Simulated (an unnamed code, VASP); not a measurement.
## Mo2CO2: VASP beside the unnamed code

One calculation is typed for both programs; each brings its own data sets. How far apart do they land? The cell is taken from a series of runs on this material, whose earlier steps may have relaxed, scaled, displaced or heated it; both programs get it as it stands.

Program: the unnamed code. Level of theory: plane waves, with VASP 6.6.1 beside it; PBE. Results are calculated unless marked as measured.

**1. The starting structure**

The cell holds 10 atoms: 2 C, 4 Mo and 4 O. Cell: a = 3.093 Å, b = 5.358 Å, c = 32.600 Å, α = 90.0°, β = 90.0°, γ = 90.0°. It derives from Mo2CO2. Vacuum lies along c.

Structure file:

```xyz
10
Lattice="3.0934 0.0000 0.0000 0.0000 5.3579 0.0000 0.0000 0.0000 32.6000" Properties=species:S:1:pos:R:3
C     0.0000    5.3372    9.9227
C     1.5467    2.6997   10.0773
Mo    0.0000    1.7203   11.1142
Mo    1.5467    4.5306   11.1187
Mo    1.5467    0.9587    8.8858
Mo    0.0000    3.5062    8.8813
O     1.5467    0.8778   12.2864
O     0.0000    3.5871   12.1819
O     0.0000    1.8011    7.7136
O     1.5467    4.4498    7.8181
```

**2. VASP: single point, PBE, pair 1**

With cell and atoms fixed, the geometry can't cause a difference; cores, projectors, grids and the points listed under the comparison can.

Lines of VASP's logs that name or quote its potential files are left out.

File INCAR:

```
SYSTEM = Mo2CO2
PREC = Accurate
ENCUT = 520
EDIFF = 1E-06
NELM = 120
ISMEAR = 1
SIGMA = 0.2
LREAL = .FALSE.
ALGO = Normal
GGA = PE
NBANDS = 54
LASPH = .TRUE.
LORBIT = 11
LWAVE = .FALSE.
LCHARG = .FALSE.
ISIF = 2
LDIPOL = .TRUE.
IDIPOL = 3
DIPOL = 0.5 0.5 0.307
LVHAR = .TRUE.
GGA_COMPAT = .FALSE.
NELMDL = -8
KPAR = 2
```

File POSCAR:

```
Mo2CO2
1.0
    3.0933938177      0.0000000000      0.0000000000
    0.0000000000      5.3579152601      0.0000000000
    0.0000000000      0.0000000000     32.6000000000
C Mo O
2 4 4
Direct
    0.0000000000      0.9961311193      0.3043782904
    0.5000000000      0.5038688807      0.3091186422
    0.0000000000      0.3210707078      0.3409248653
    0.5000000000      0.8455959588      0.3410635274
    0.5000000000      0.1789292922      0.2725720673
    0.0000000000      0.6544040412      0.2724334052
    0.5000000000      0.1638369984      0.3768846211
    0.0000000000      0.6694963350      0.3736768468
    0.0000000000      0.3361630016      0.2366123115
    0.5000000000      0.8305036650      0.2398200858
```

File KPOINTS:

```
Automatic mesh
0
Gamma
12 8 1
0 0 0
```

PAW data sets: C, Mo_sv and O (PBE family, release 64).

On the command line:

```console
mpirun -np 2 vasp_std
```

Numbers of over 12 decimals in the logs are rounded to 6 here.

Output:

```text
[banner, memory and clock lines left out]
running    2 mpi-ranks, on    1 nodes
 distrk:  each k-point on    1 cores,    2 groups
 distr:  one band on    1 cores,    1 groups

 POSCAR found type information on POSCAR C MoO
 POSCAR found :  3 types and      10 ions
 LDA part: xc-table for (Slater+PW92), standard interpolation
 POSCAR, INCAR and KPOINTS ok, starting setup
 FFT: planning ... GRIDC
 FFT: planning ... GRID_SOFT
 FFT: planning ... GRID
 WAVECAR not read
 entering main loop
       N       E                     dE             d eps       ncg     rms          rms(c)
DAV:   1     0.814513997392E+03    0.81451E+03   -0.48664E+04  5084   0.133E+03
DAV:   2    -0.303299507260E+02   -0.84484E+03   -0.83258E+03  5008   0.351E+02
DAV:   3    -0.108277025987E+03   -0.77947E+02   -0.76530E+02  4344   0.997E+01
DAV:   4    -0.111107933791E+03   -0.28309E+01   -0.27975E+01  4948   0.182E+01
DAV:   5    -0.111170073033E+03   -0.62139E-01   -0.61747E-01  4604   0.245E+00
DAV:   6    -0.111172249852E+03   -0.21768E-02   -0.21733E-02  4840   0.450E-01
DAV:   7    -0.111172336368E+03   -0.86517E-04   -0.86471E-04  4444   0.754E-02
DAV:   8    -0.111172340744E+03   -0.43755E-05   -0.43747E-05  3892   0.168E-02    0.681E+01
DAV:   9    -0.935007120204E+02    0.17672E+02   -0.14105E+02  3902   0.520E+01    0.165E+01
DAV:  10    -0.929161233603E+02    0.58459E+00   -0.38308E+01  4016   0.282E+01    0.157E+01
DAV:  11    -0.910684346377E+02    0.18477E+01   -0.69394E+00  4198   0.147E+01    0.387E+00
DAV:  12    -0.911771881887E+02   -0.10875E+00   -0.12496E+00  4624   0.475E+00    0.196E+00
DAV:  13    -0.911315982885E+02    0.45590E-01   -0.17240E-01  4478   0.238E+00    0.115E+00
DAV:  14    -0.911197544599E+02    0.11844E-01   -0.89382E-02  4162   0.145E+00    0.345E-01
[...]
DAV:  22    -0.911208538269E+02   -0.95995E-04   -0.83220E-06  3624   0.119E-02    0.316E-03
DAV:  23    -0.911208983267E+02   -0.44500E-04   -0.15782E-06  2600   0.489E-03    0.146E-03
DAV:  24    -0.911209340454E+02   -0.35719E-04   -0.90294E-07  2454   0.365E-03    0.154E-03
DAV:  25    -0.911209412160E+02   -0.71706E-05   -0.16615E-07  2046   0.173E-03    0.989E-04
DAV:  26    -0.911209502549E+02   -0.90389E-05   -0.39903E-07  2286   0.216E-03    0.862E-04
DAV:  27    -0.911209516187E+02   -0.13638E-05   -0.66339E-08  1986   0.104E-03    0.391E-04
DAV:  28    -0.911209527849E+02   -0.11662E-05   -0.33067E-08  1980   0.524E-04    0.140E-04
DAV:  29    -0.911209537224E+02   -0.93757E-06   -0.24501E-08  2046   0.404E-04
   1 F= -.91120954E+02 E0= -.91122605E+02  d E =0.495430E-02
```

OUTCAR, selected parts (step 2):

```text
ion  position               nearest neighbor table
   1  0.000  0.996  0.304-   5 2.10   5 2.10   6 2.11   3 2.11   4 2.11   4 2.11
   2  0.500  0.504  0.309-   3 2.10   3 2.10   4 2.11   5 2.11   6 2.11   6 2.11
   3  0.000  0.321  0.341-   2 2.10   2 2.10   1 2.11   7 2.12   7 2.12   8 2.15   5 2.82   5 2.82
                             6 2.86   4 2.98   4 2.98   4 3.21   4 3.21
   4  0.500  0.846  0.341-   7 2.07   8 2.10   8 2.10   2 2.11   1 2.11   1 2.11   5 2.86   6 2.91
                             6 2.91   3 2.98   3 2.98   3 3.21   3 3.21
   5  0.500  0.179  0.273-   1 2.10   1 2.10   2 2.11   9 2.12   9 2.12  10 2.15   3 2.82   3 2.82
                             4 2.86   6 2.98   6 2.98   6 3.21   6 3.21
   6  0.000  0.654  0.272-   9 2.07  10 2.10  10 2.10   1 2.11   2 2.11   2 2.11   3 2.86   4 2.91
                             4 2.91   5 2.98   5 2.98   5 3.21   5 3.21
   7  0.500  0.164  0.377-   4 2.07   3 2.12   3 2.12
   8  0.000  0.669  0.374-   4 2.10   4 2.10   3 2.15
   9  0.000  0.336  0.237-   6 2.07   5 2.12   5 2.12
  10  0.500  0.831  0.240-   6 2.10   6 2.10   5 2.15

  LATTYP: Found a simple orthorhombic cell.
 ALAT       =     3.0933938177
 B/A-ratio  =     1.7320508076
 C/A-ratio  =    10.5385870410

 Subroutine GETGRP returns: Found  4 space group operations
 (whereof  2 operations were pure point group operations)

The static configuration has the point symmetry C_1h.
 The point group associated with its full space group is C_2h.

 Found     35 irreducible k-points:

   k-points           NKPTS =     35   k-points in BZ     NKDIM =     35   number of bands    NBANDS=     54

   dimension x,y,z NGX =    24 NGY =   40 NGZ =  250
   dimension x,y,z NGXF=    48 NGYF=   80 NGZF=  500

   ENCUT  =  520.0 eV  38.22 Ry    6.18 a.u.   5.75  9.96 60.61*2*pi/ulx,y,z

   NELECT =      88.0000    total number of electrons

 k-points in reciprocal lattice and weights: Automatic mesh
   0.00000000  0.00000000  0.00000000       0.010
   0.08333333  0.00000000  0.00000000       0.021
   0.16666667  0.00000000  0.00000000       0.021
   0.25000000  0.00000000  0.00000000       0.021
   0.33333333  0.00000000  0.00000000       0.021
   0.41666667  0.00000000  0.00000000       0.021
   0.50000000  0.00000000  0.00000000       0.010
   0.00000000  0.12500000  0.00000000       0.021
   0.08333333  0.12500000  0.00000000       0.042
[...]
0.41666667  0.50000000  0.00000000       0.021
   0.50000000  0.50000000  0.00000000       0.010

 dipolmoment           0.000000      0.000000      0.000002 electrons x Angstroem

 average (electrostatic) potential at core
       1 -58.6496       2 -58.6496       3 -86.3358       4 -86.4234       5 -86.3358
       6 -86.4234       7 -79.2600       8 -78.9632       9 -79.2600      10 -78.9632

 E-fermi :  -3.2519

 k-point     1 :       0.0000    0.0000    0.0000
  band No.  band energies     occupation
    ...
     40      -5.4346      2.00000
     41      -5.4270      2.00000
     42      -5.4246      2.00000
     43      -5.1673      2.00000
     44      -3.8077      2.00061
     45      -2.9036     -0.03355
     46      -2.8708     -0.02143
     47      -2.8682     -0.02062
     48      -2.8406     -0.01325
     49      -1.8947     -0.00000
    ...

 k-point     2 :       0.0833    0.0000    0.0000
  band No.  band energies     occupation
    ...
     40      -5.5383      2.00000
     41      -5.0050      2.00000
     42      -4.9496      2.00000
     43      -4.8524      2.00000
     44      -3.7928      2.00089
     45      -2.9690     -0.06244
     46      -2.9309     -0.04569
     47      -2.7823     -0.00445
     48      -2.7493     -0.00218
     49      -1.8433     -0.00000
    ...

 k-point     3 :       0.1667    0.0000    0.0000
  band No.  band energies     occupation
    ...
     40      -5.4125      2.00000
     41      -4.9075      2.00000
     42      -4.6237      2.00000
     43      -4.4784      2.00000
     44      -3.4923      2.07075
     45      -3.1571      0.28913
     46      -3.1135      0.08602
     47      -2.5920     -0.00003
     48      -2.4974     -0.00000
     49      -1.8300     -0.00000
    ...

  Total       -1.0281943      0.8756694      1.1412546      0.0000000      0.7433751      0.0000000
  in kB       -3.0488574      2.5965825      3.3841099      0.0000000      2.2042961      0.0000000
  external PRESSURE =       0.9772783 kB  Pullay stress =       0.0000000 kB

  energy-cutoff  :      520.00
  volume of cell :      540.32
      direct lattice vectors                 reciprocal lattice vectors
     3.093393818  0.000000000  0.000000000     0.323269541  0.000000000  0.000000000
     0.000000000  5.357915260  0.000000000     0.000000000  0.186639757  0.000000000
     0.000000000  0.000000000 32.600000000     0.000000000  0.000000000  0.030674847

 POSITION                                       TOTAL-FORCE (eV/Angst)
 -----------------------------------------------------------------------------------
      0.00000      5.33719      9.92273         0.000000      0.013558      0.037892
      1.54670      2.69969     10.07727         0.000000     -0.013558     -0.037892
      0.00000      1.72027     11.11415         0.000000      0.041026      0.235312
      1.54670      4.53063     11.11867         0.000000      0.135623      0.116550
      1.54670      0.95869      8.88585         0.000000     -0.041026     -0.235312
      0.00000      3.50624      8.88133         0.000000     -0.135623     -0.116550
      1.54670      0.87782     12.28644         0.000000      0.038564      0.048811
      0.00000      3.58710     12.18187         0.000000      0.040634      0.060765
      0.00000      1.80113      7.71356         0.000000     -0.038564     -0.048811
      1.54670      4.44977      7.81813         0.000000     -0.040634     -0.060765
 -----------------------------------------------------------------------------------
    total drift:                                0.000000     -0.000002     -0.000066

  FREE ENERGIE OF THE ION-ELECTRON SYSTEM (eV)
  ---------------------------------------------------
  free  energy   TOTEN  =       -91.1209537224 eV

  energy  without entropy=      -91.1259080230  energy(sigma->0) =      -91.12260516

 vacuum level on the upper side and lower side of the slab         3.173         3.173

 total charge
# of ion       s       p       d       tot
------------------------------------------
    1        0.894   1.614   0.000   2.508
    2        0.894   1.614   0.000   2.508
    3        2.297   6.258   3.865  12.420
    4        2.302   6.266   3.834  12.403
    5        2.297   6.258   3.865  12.420
    6        2.302   6.266   3.834  12.403
    7        1.577   3.385   0.000   4.962
    8        1.573   3.394   0.000   4.967
    9        1.577   3.385   0.000   4.962
   10        1.573   3.394   0.000   4.967
--------------------------------------------------
tot         17.289  41.832  15.398  74.520

[... 3 further parts left out ...]
```

The run ends at a pressure of 0.10 GPa, with forces up to 0.24 eV/Å.

**3. The unnamed code: single point, PBE, pair 1**

The unnamed code runs on its PAW soft_1 files.

The same cell, functional, mesh and smearing now go to the unnamed code, which takes its cutoff from its data sets.

File input.yaml:

```yaml
crystal:
  lattice:
    - [3.0933938177, 0.0, 0.0]
    - [0.0, 5.3579152601, 0.0]
    - [0.0, 0.0, 32.6]
  atoms:
    - { symbol: C, position: [0.0, -0.0038688807, 0.3043782904] }
    - { symbol: C, position: [0.5, 0.5038688807, 0.3091186422] }
    - { symbol: Mo, position: [0.0, 0.3210707078, 0.3409248653] }
    - { symbol: Mo, position: [0.5, 0.8455959588, 0.3410635274] }
    - { symbol: Mo, position: [0.5, 0.1789292922, 0.2725720673] }
    - { symbol: Mo, position: [1.0, 0.6544040412, 0.2724334052] }
    - { symbol: O, position: [0.5, 0.1638369984, 0.3768846211] }
    - { symbol: O, position: [1.0, 0.669496335, 0.3736768468] }
    - { symbol: O, position: [0.0, 0.3361630016, 0.2366123115] }
    - { symbol: O, position: [0.5, 0.830503665, 0.2398200858] }
  periodic: [true, true, false]
kpoints:
  mp_grid: { grid: [12, 8, 1] }
hamiltonian:
  xc: pbe
  pseudopotentials: { kind: paw, paw: { folder: soft_1 } }
scf:
  occupations: { method: methfessel_paxton, width: 0.2 }
output:
  forces: true
  stress: true
  eigenvalues: true
```

On the command line:

```console
dft run input.yaml --threads 4 --pin off --max-ram 16384MiB --backend cpu --events-out ev --progress --plain --runs-dir out
```

Output:

```text
Engine: dft, aarch64-unknown-linux-gnu
Pseudopotentials: kind: paw
Pseudopotential: C, paw, valence charge 4, recommended cutoff 420 eV (normal), soft_1/C.paw
Pseudopotential: Mo, paw, valence charge 14, recommended cutoff 420 eV (normal), soft_1/Mo.paw
Pseudopotential: O, paw, valence charge 6, recommended cutoff 420 eV (normal), soft_1/O.paw
Functional definition: PBE
  parameter kappa = 0.804
  parameter beta = 0.066725
  exchange = pbe_x(kappa = kappa, mu = beta*pi^2/3)
  correlation = pbe_c(beta = beta)
Crystal: 10 atoms, lattice volume = 540.317 Å³
Basis set: ecut = 420 eV, 10567 PW (Γ), exchange–correlation on 48×72×450 points (8 copies of the dense FFT grid, shifted against one another)
Bands: 54, of which v1, the nominal top of the filled ones, is band 44 counted from 1 (43 counted from 0)
Symmetry: 4 space group operations
Space group: P21/m (ITA 11), of the structure as read, at distance tolerance 8.1e-5 Å
k-points: 35 of 96
Non-local potential: C, projectors of the file, l = 0: 2, l = 1: 2, l = 2: 1
Non-local potential: Mo, projectors of the file, l = 0: 3, l = 1: 2, l = 2: 2, l = 3: 1
Non-local potential: O, projectors of the file, l = 0: 2, l = 1: 2, l = 2: 1
PAW form: soft (Blöchl's): semilocal exchange-correlation on the pseudo side does not see the compensation charge
PAW one-centre angular grid: C, 110 points (default); XC on 64 Gauss nodes
PAW one-centre angular grid: Mo, 590 points (default); XC on 64 Gauss nodes
PAW one-centre angular grid: O, 110 points (default); XC on 64 Gauss nodes
Initial density: superposition of atomic densities (neutral atoms: chi_scale 0, normalization atom)
Initial wavefunctions: pseudopotential atomic-orbital guess
Functional: x = pbe(κ = 0.804, μ = 0.219515), c = pbe(β = 0.066725)
SCF iter   1: F=—  HF=-22614.596595 eV  |F-HF|=—  |Δ(HF+E_count)|=         —  Δρ=1.07e-1  dr2=7.82e1  ethr=3.10e-3  ⟨swp⟩=11.5  Hψ=12643  notcnv=0
preconditioner: auto → LDOS  [metal: Δε(μ)=0.030 eV  Ē_g=10.906 eV  σ=0.200 eV  W_gap=0.13  n_scr=54 (ndim 8)  ℏωp=12.0 eV  f_vac=0.768  D(μ)=1.80/eV (n_scr^D=8)  β→1.0]
SCF iter   2: F=—  HF=-22649.371953 eV  |F-HF|=—  |Δ(HF+E_count)|=    3.48e1  S|Δr|=    0.00e0  Δρ=2.57e-1  dr2=5.02e2  ethr=3.10e-3  ⟨swp⟩=8.1  Hψ=8278  notcnv=0  defer=96  recentre
SCF iter   3: F=—  HF=-22597.875465 eV  |F-HF|=—  |Δ(HF+E_count)|=    5.15e1  S|Δr|=    0.00e0  Δρ=4.15e-2  dr2=1.37e1  ethr=3.10e-3  ⟨swp⟩=7.3  Hψ=7742  notcnv=0  defer=56
SCF iter   4: F=—  HF=-22595.273899 eV  |F-HF|=—  |Δ(HF+E_count)|=    2.60e0  S|Δr|=    0.00e0  Δρ=1.46e-2  dr2=1.93e0  ethr=3.10e-3  ⟨swp⟩=4.1  Hψ=4905  notcnv=0  defer=55
SCF iter   5: F=—  HF=-22595.022755 eV  |F-HF|=—  |Δ(HF+E_count)|=   2.51e-1  S|Δr|=    0.00e0  Δρ=7.53e-3  dr2=6.11e-1  ethr=2.19e-3  ⟨swp⟩=2.7  Hψ=2755  notcnv=0  defer=54
SCF iter   6: F=—  HF=-22594.953129 eV  |F-HF|=—  |Δ(HF+E_count)|=   6.96e-2  S|Δr|=    0.00e0  Δρ=2.38e-3  dr2=6.65e-2  ethr=6.94e-4  ⟨swp⟩=2.7  Hψ=3181  notcnv=0  defer=52
SCF iter   7: F=—  HF=-22594.947953 eV  |F-HF|=—  |Δ(HF+E_count)|=   5.18e-3  S|Δr|=    0.00e0  Δρ=6.65e-4  dr2=3.81e-3  ethr=7.55e-5  ⟨swp⟩=3.2  Hψ=4212  notcnv=0  defer=51
SCF iter   8: F=—  HF=-22594.947133 eV  |F-HF|=—  |Δ(HF+E_count)|=   8.20e-4  S|Δr|=    0.00e0  Δρ=4.17e-4  dr2=1.75e-3  ethr=4.33e-6  ⟨swp⟩=3.7  Hψ=4683  notcnv=0  defer=51
SCF iter   9: F=—  HF=-22594.946888 eV  |F-HF|=—  |Δ(HF+E_count)|=   2.44e-4  S|Δr|=    0.00e0  Δρ=1.86e-4  dr2=3.13e-4  ethr=1.99e-6  ⟨swp⟩=3.1  Hψ=3396  notcnv=0  defer=51
SCF iter  10: F=—  HF=-22594.946843 eV  |F-HF|=—  |Δ(HF+E_count)|=   4.58e-5  S|Δr|=    0.00e0  Δρ=2.93e-5  dr2=6.24e-6  ethr=3.56e-7  ⟨swp⟩=3.7  Hψ=4453  notcnv=0  defer=51
SCF iter  11: F=—  HF=-22594.946680 eV  |F-HF|=—  |Δ(HF+E_count)|=   1.63e-4  S|Δr|=    0.00e0  Δρ=7.48e-6  dr2=1.41e-7  ethr=7.10e-9  ⟨swp⟩=3.6  Hψ=4380  notcnv=0  defer=51
SCF iter  12: F=-22594.946680 eV  HF=-22594.946680 eV  |F-HF|=7.35e-8  |Δ(HF+E_count)|=   6.44e-8  S|Δr|=    0.00e0  Δρ=2.27e-6  dr2=1.89e-8  ethr=1.14e-10  ⟨swp⟩=22.5  Hψ=13614  notcnv=0
SCF 1 converged in 12 iterations: F = -22594.946680 eV  dr2 = 1.89e-8
  greatest PAW one-centre occupation: 0.999 electrons in one spin orbital (limit 2), on the Mo atom at site 5 (counted from 0), in its partial waves of l = 0
SCF converged after 12 iterations
Stability not checked: this state was not tested for a lower state beside it, because cold or Methfessel-Paxton smearing, or corrected tetrahedra, fill the levels in a way that the test cannot read (fill_not_monotonic; see scf.lower_state_search)
Free energy (F): -22594.946680 eV
Harris-Foulkes:  -22594.946680 eV  (|F-HF|=7.35e-8)
Internal energy: -22594.951722 eV  (E = F + TS)
E sigma→0 (E₀):  -22594.947940 eV
Entropy (-TS):   0.005042 eV (0.504 meV/atom)
Fermi energy:    -6.399385 eV
--- Per-component energies (eV) ---
  E_band       = -2325.750326
  E_kinetic    = 2531.093553
  E_local      = -274432.056869  (includes V_loc(G=0)·N_el)
  E_nonlocal   = 842.647457
  E_hartree    = 135455.414689
  E_xc         = -1085.111153
  E_vxc        = -1359.928955  (∫ρ·V_xc dr)
  E_paw        = -13691.693731  (= ΣΔE_a)
  E_vpaw       = -818.347436  (= ΣTr[D̂ρ^β])
  E_aug_tail   = 0.003285  (compensation charges beyond the density's cutoff)
  E_ewald      = 127784.751047
  E_smearing   = 0.005042  (= −TS)
  E_closure    = -0.000000  (closes the sum)
  Σ components = -22594.946680   (vs F -22594.946680, Δ=0.00e0)
--- Forces (eV/Å), atoms counted from 1 ---
  atom   1  C      0.00000000     0.01473520     0.04119170
  atom   2  C      0.00000000    -0.01473520    -0.04119170
  atom   3  Mo     0.00000000     0.02844671     0.21877143
  atom   4  Mo     0.00000000     0.14785454     0.11045036
  atom   5  Mo     0.00000000    -0.02844671    -0.21877143
  atom   6  Mo     0.00000000    -0.14785454    -0.11045036
  atom   7  O      0.00000000     0.03241091     0.01143301
  atom   8  O      0.00000000     0.04504571     0.03269665
  atom   9  O      0.00000000    -0.03241091    -0.01143301
  atom  10  O      0.00000000    -0.04504571    -0.03269665
  max |Σ_I F_I| component: 2.08e-17 eV/Å
--- 2D stress c σ (N/m, compression-positive) ---
       -1.387212       0.000000       0.000000
        0.000000       0.444780       0.000000
        0.000000       0.000000       0.000000
  P = ½ c Tr σ = -0.4712 N/m
--- Band table (eV; the first three rows and the last of 35) ---
  k-point 0: bands = [... 40 lower, -8.5746, -8.5718, -8.3184, -6.9546, -6.0526, -6.0206, -6.0186, -5.9898, ... 6 higher]
  k-point 1: bands = [... 40 lower, -8.3507, -8.1336, -8.0746, -6.9484, -6.1676, -6.0328, -5.9618, -5.8611, ... 6 higher]
  k-point 2: bands = [... 40 lower, -8.4240, -8.0047, -7.6332, -6.7643, -6.4281, -5.9615, -5.7974, -5.7104, ... 6 higher]
  k-point 34: bands = [... 40 lower, -8.4382, -8.4382, -6.0545, -6.0545, -6.0292, -6.0292, -5.1143, -5.1143, ... 6 higher]
```

Wall time 33 s (4 threads of Arm Neoverse V1, shared host); peak memory 1.5 GiB.

The column dr2 measures how far the density is from self-consistency, as an energy; F and HF (Harris–Foulkes) agree once it is small.

**4. Comparison**

Known differences besides the potentials themselves: the unnamed code cuts the interaction across the vacuum, VASP repeats the sheet with a dipole correction (LDIPOL); the cutoff is 420 eV in the unnamed code and 520 eV in VASP. Total energies have different zeros and are not compared.

Forces (eV/Å; atoms numbered as in POSCAR):

```csv
atom,"unnamed code x, y, z","VASP x, y, z"
C1,"0.000, 0.015, 0.041","0.000, 0.014, 0.038"
C2,"0.000, -0.015, -0.041","0.000, -0.014, -0.038"
Mo3,"0.000, 0.028, 0.219","0.000, 0.041, 0.235"
Mo4,"0.000, 0.148, 0.110","0.000, 0.136, 0.117"
Mo5,"0.000, -0.028, -0.219","0.000, -0.041, -0.235"
Mo6,"0.000, -0.148, -0.110","0.000, -0.136, -0.117"
O7,"0.000, 0.032, 0.011","0.000, 0.039, 0.049"
O8,"0.000, 0.045, 0.033","0.000, 0.041, 0.061"
O9,"0.000, -0.032, -0.011","0.000, -0.039, -0.049"
O10,"0.000, -0.045, -0.033","0.000, -0.041, -0.061"
```

The forces differ by 14 meV/Å r.m.s., which is 17.0 % of the r.m.s. force of 0.082 eV/Å (both taken over all components). Where the cell holds vacuum, a pressure given here is an average over it and none of the material.

(Part 1 of 2 ends here.)

[Lines on the potential files, build, host, timing and source positions are cut from VASP's logs without a mark.]

[Logs are printed without paths, hosts, clocks, repeated set-up lines and the standing remarks that a program may print on its own settings, such as how far it seeks lower states.]

[Hosts, paths, dates, database ids (printed as entryN), source tags and the programs' standing remarks are cut or masked in the printed files.]

[VASP runs that did not converge can be left out without a line of their own.]
